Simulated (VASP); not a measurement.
# BiCl₃: convergence, self-consistent run

BiCl₃, molecule in box, 4 atoms in the cell. LDA; PAW potentials Cl, Bi_d (LDA set). VASP 6.6.1. The cell is changed on purpose: last atom moved by 0.05 Å along z.

Wanted: energy within 10 meV/atom; forces within 0.05 eV/Å.

What the run is for: forces.

POSCAR:
```
BiCl3
1.0
   11.0000000000      0.0000000000      0.0000000000
    0.0000000000     13.0000000000      0.0000000000
    0.0000000000      0.0000000000     13.0000000000
Cl Bi
3 1
Direct
    0.5854136400      0.5554884600      0.6252730800
    0.5081954500      0.3648423100      0.4287038500
    0.4548681800      0.6383884600      0.3799576900
    0.4169500000      0.5120115400      0.5170730700
```

The series start from Plane-wave cutoff (eV): 340; Precision mode (PREC): Accurate; Bands in all (NBANDS): 30; Projection operators (LREAL): False; Placing of the Fermi level (EFERMI): EFERMI=MIDGAP. Each series keeps the choices made before it, and each single choice may use up half of a tolerance.

## Plane-wave cutoff (eV)

| Plane-wave cutoff (eV) | Energy less reference (meV/atom) | Forces, largest deviation (eV/Å) | SCF iterations |
|---|---|---|---|
| 260 | 6 | 0.022 | 28 |
| 300 | 2 | 0.007 | 28 |
| 340 | 1 | 0.003 | 28 |
| 390 | 0 | 0.003 | 28 |
| 470 | 0 | 0.003 | 28 |
| 590 (reference) | 0 | 0.000 | 28 |

## Precision mode (PREC)

| Precision mode (PREC) | Energy less reference (meV/atom) | Forces, largest deviation (eV/Å) | SCF iterations | Time (s) |
|---|---|---|---|---|
| SingleN | 3 | 0.095 | 28 | 17 |
| Normal | 0 | 0.013 | 28 | 19 |
| Accurate (reference) | 0 | 0.000 | 28 | 47 |

## Bands in all (NBANDS)

| Bands in all (NBANDS) | Energy less reference (meV/atom) | Forces, largest deviation (eV/Å) | SCF iterations | Time (s) |
|---|---|---|---|---|
| 19 | 0 | 0.000 | 29 | 15 |
| 20 | 0 | 0.000 | 29 | 16 |
| 22 | 0 | 0.000 | 28 | 15 |
| 24 | 0 | 0.000 | 28 | 16 |
| 30 | 0 | 0.000 | 28 | 19 |
| 42 (reference) | 0 | 0.000 | 27 | 25 |

## Projection operators (LREAL)

| Projection operators (LREAL) | Energy less reference (meV/atom) | Forces, largest deviation (eV/Å) | SCF iterations | Time (s) |
|---|---|---|---|---|
| False | 0 | 0.000 | 29 | 15 |
| Auto, ROPT -0.0001 | 0 | 0.001 | 29 | 18 |
| Auto, ROPT -0.00025 | -1 | 0.005 | 29 | 16 |
| Auto, ROPT -0.0005 | 0 | 0.004 | 29 | 18 |
| Auto, ROPT -0.001 | 1 | 0.009 | 29 | 17 |
| Auto, ROPT -0.002 | 1 | 0.020 | 29 | 17 |

## Placing of the Fermi level (EFERMI)

| Placing of the Fermi level (EFERMI) | Energy less reference (meV/atom) | Forces, largest deviation (eV/Å) | SCF iterations | Time (s) |
|---|---|---|---|---|
| EFERMI=MIDGAP | 0 | 0.000 | 29 | 15 |
| EFERMI=LEGACY | 0 | 0.000 | 29 | 15 |

## Question

The rows run from the loosest to the tightest (no order: projection operators, placing of the Fermi level). For each series: choose the loosest value from which every tighter one stays within half of the tolerance; where there is no order, keep the first row unless others stay within half of the tolerance and take at least 30 % less time, and then take the fastest.

## Answer

- Plane-wave cutoff (eV): 300
- Precision mode (PREC): Normal
- Bands in all (NBANDS): 19
- Projection operators (LREAL): False
- Placing of the Fermi level (EFERMI): EFERMI=MIDGAP

## All choices together

| Input | Energy less reference (meV/atom) | Forces, largest deviation (eV/Å) | Time (s) |
|---|---|---|---|
| the program's defaults (naive) | 8 | 0.165 | 8.7 |
| chosen settings | 2 | 0.013 | 15 |
| reference settings throughout | 0 | 0.000 | 270 |

The tolerance is met.

## The input

INCAR:
```
GGA = CA
ISMEAR = 0
SIGMA = 0.03
LWAVE = F
LCHARG = F
ISIF = 0
PREC = Normal
LASPH = T
LREAL = F
ALGO = Normal
EDIFF = 1E-6
NELM = 120
GGA_COMPAT = F
ENCUT = 300
EFERMI = MIDGAP
NELMDL = -8
NBANDS = 19
```

KPOINTS:
```
k-points
0
Gamma
  1 1 1
```

Commands:
```
cat potpaw_LDA.64/Cl/POTCAR potpaw_LDA.64/Bi_d/POTCAR > POTCAR
mpirun -np 1 vasp_gam > vasp.out
```

The chosen input took VASP 6.6.1 15 s on 1 core (AMD EPYC 7R13 (Zen 3)), a shared host.

## An input that fails: damping step far too long

The electronic loop stops at its limit of 52 steps.

Changes against the starting input:
```
- ALGO = Normal
- NELM = 120
+ ALGO = Damped
+ NELM = 52
+ TIME = 4.0
```
